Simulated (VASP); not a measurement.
# LuSe (Immm) in VASP: a series of runs, part 2 of 2

VASP 6.6.1.

## Step 3: Single point, PBEsol

This run uses another cell than the first one, of 21.76 Å³/atom, 1.002 times its volume.

The input, INCAR:

```
PREC = Accurate
ENCUT = 520
EDIFF = 1E-6
ISMEAR = 0
SIGMA = 0.15
LREAL = False
LASPH = True
NELM = 100
ALGO = Normal
ISIF = 2
LWAVE = False
LCHARG = False
GGA = PS
NBANDS = 22
```

The input, KPOINTS:

```
regular mesh
0
Gamma
  14 14 14
```

The input, POSCAR:

```
LuSe
1.0
   -0.1457282684      2.8035343055      2.7757765401
    2.8035343055     -0.1457282684      2.7757765401
    2.6578060371      2.6578060371      0.0000000000
Lu Se
1 1
Direct
    0.5000000000      0.5000000000      0.5000000000
    0.0000000000      0.0000000000      0.0000000000
```

Potentials or basis: VASP PAW PBE potentials, release 64 (Lu, Se).

Launch:

```console
cat potpaw_PBE.64/Lu/POTCAR potpaw_PBE.64/Se/POTCAR > POTCAR
mpirun -np 1 vasp_std > vasp.out
```

OUTCAR:

```text
PREC = Accurate
   ENCUT = 520
   EDIFF = 1E-6
   ISMEAR = 0
   LREAL = False
   LASPH = True
   NELM = 100
   ISIF = 2
   GGA = PS

 ion  position               nearest neighbor table
   1  0.500  0.500  0.500-   2 2.78   2 2.78   2 2.81   2 2.81   2 2.81   2 2.81
   2  0.000  0.000  0.000-   1 2.78   1 2.78   1 2.81   1 2.81   1 2.81   1 2.81

  LATTYP: Found a body centered orthorhombic cell.
 ALAT       =     3.7587053438
 B/A-ratio  =     1.1096605744
 C/A-ratio  =     1.4769854438

  Lattice vectors:

 A1 = (   0.1457282684,  -2.8035343055,  -2.7757765401)
 A2 = (  -0.1457282684,   2.8035343055,  -2.7757765401)
 A3 = (   2.8035343055,  -0.1457282684,   2.7757765401)

Analysis of symmetry for initial positions (statically):
=====================================================================
 Subroutine PRICEL returns:
 Original cell was already a primitive cell.

 Routine SETGRP: Setting up the symmetry group for a
 body centered orthorhombic supercell.

 Subroutine GETGRP returns: Found  8 space group operations
 (whereof  8 operations were pure point group operations)
[... 154 lines left out ...]

 number of electron      30.9999998 magnetization

 Free energy of the ion-electron system (eV)
  ---------------------------------------------------
  ext. energy  EPLUGINS =         0.00000000
  ---------------------------------------------------
  free energy    TOTEN  =       -12.01751592 eV

  energy without entropy =      -12.00725501  energy(sigma->0) =      -12.01238547

 E-fermi :   5.6483     XC(G=0): -11.2301

 val. band max:        5.6475225195   @ k =  -0.3571   0.0714   0.3571
 cond. band min:       5.6496534363   @ k =  -0.2143   0.0714   0.5000
 fundamental gap:      0.0021309168
 Fermi energy:         5.6482969734

 k-point     1 :       0.0000    0.0000    0.0000
  band No.  band energies     occupation
      1     -51.6344      2.00000
      2     -22.3330      2.00000
      3     -22.3013      2.00000
      4     -22.2550      2.00000
      5     -10.1208      2.00000
      6      -0.5282      2.00000
[... 589 lines left out ...]
     21      11.1014      0.00000
     22      13.2245      0.00000

 [... further k-points ...]
[... 5 lines left out ...]
  --------------------------------------------------------------------------------------
  -------------------------------------------------------------------------------------
  Total       -0.3942903     -0.3942903      0.0089856      0.3811790      0.0000000      0.0000000
  in kB      -14.5169543    -14.5169543      0.3308313     14.0342210      0.0000000      0.0000000
  external PRESSURE =      -9.5676925 kB  Pullay stress =       0.0000000 kB

 VOLUME and BASIS-vectors are now :
 -----------------------------------------------------------------------------
  energy-cutoff  :      520.00
  volume of cell :       43.52
      direct lattice vectors                 reciprocal lattice vectors
    -0.145728268  2.803534305  2.775776540    -0.169533905  0.169533905  0.180129774
     2.803534305 -0.145728268  2.775776540     0.169533905 -0.169533905  0.180129774
     2.657806037  2.657806037  0.000000000     0.188125090  0.188125090 -0.180129774

 POSITION                                       TOTAL-FORCE (eV/Angst)
 -----------------------------------------------------------------------------------
      2.65781      2.65781      2.77578         0.000000      0.000000     -0.000000
      0.00000      0.00000      0.00000         0.000000     -0.000000      0.000000
 -----------------------------------------------------------------------------------
    total drift:                                0.000000     -0.000000      0.000000

  FREE ENERGIE OF THE ION-ELECTRON SYSTEM (eV)
  ---------------------------------------------------
  free  energy   TOTEN  =       -12.0175159224 eV

  energy  without entropy=      -12.0072550139  energy(sigma->0) =      -12.01238547
```

stdout:

```text
POSCAR found type information on POSCAR LuSe
 POSCAR found :  2 types and       2 ions
 scaLAPACK will be used
 -----------------------------------------------------------------------------
|                                                                             |
|                                                                             |
|     You enforced a specific xc type in the INCAR file but a different       |
|     I HOPE YOU KNOW WHAT YOU ARE DOING!                                     |
|                                                                             |
 -----------------------------------------------------------------------------

 LDA part: xc-table for (Slater+PW92), standard interpolation
 POSCAR, INCAR and KPOINTS ok, starting setup
 FFT: planning ... GRIDC
 FFT: planning ... GRID_SOFT
 FFT: planning ... GRID
 WAVECAR not read
 entering main loop
```

It took 7.5 min on 1 thread of Intel Xeon 6975P-C, shared host; peak memory 0.53 GiB.

Results:

| Item | Value |
| --- | --- |
| Free energy | -12.0175 eV |
| Pressure | -1.0 GPa |

Stress tensor (GPa, compression positive):
```
-1.45  1.40  0.00
 1.40 -1.45  0.00
 0.00  0.00  0.03
```

Levels at points of the mesh, in eV from the Fermi level:
```csv
k point,band 12,band 13,band 14,band 15,band 16,band 17,band 18,band 19,band 20,band 21
"(0.00, 0.00, 0.00)",-5.98,-3.12,-2.88,-2.53,-0.71,-0.52,0.39,0.68,0.81,0.82
"(0.50, 0.00, 0.00)",-5.99,-5.98,-5.07,-4.56,1.77,1.85,2.89,3.03,5.48,6.25
"(0.50, 0.50, 0.00)",-6.00,-5.95,-4.41,-3.53,-2.36,1.18,2.13,3.82,3.82,4.20
"(0.00, 0.00, 0.50)",-5.99,-5.98,-5.46,-5.09,1.46,2.39,2.59,3.69,4.91,5.86
"(0.50, 0.00, 0.50)",-5.99,-5.95,-3.95,-3.94,-2.32,0.99,1.92,3.80,3.97,4.19
```

Caveat: the PAW data sets were made with another functional, which shifts forces and pressure a little; spin-orbit coupling is left out, which moves the levels of the heavy elements.
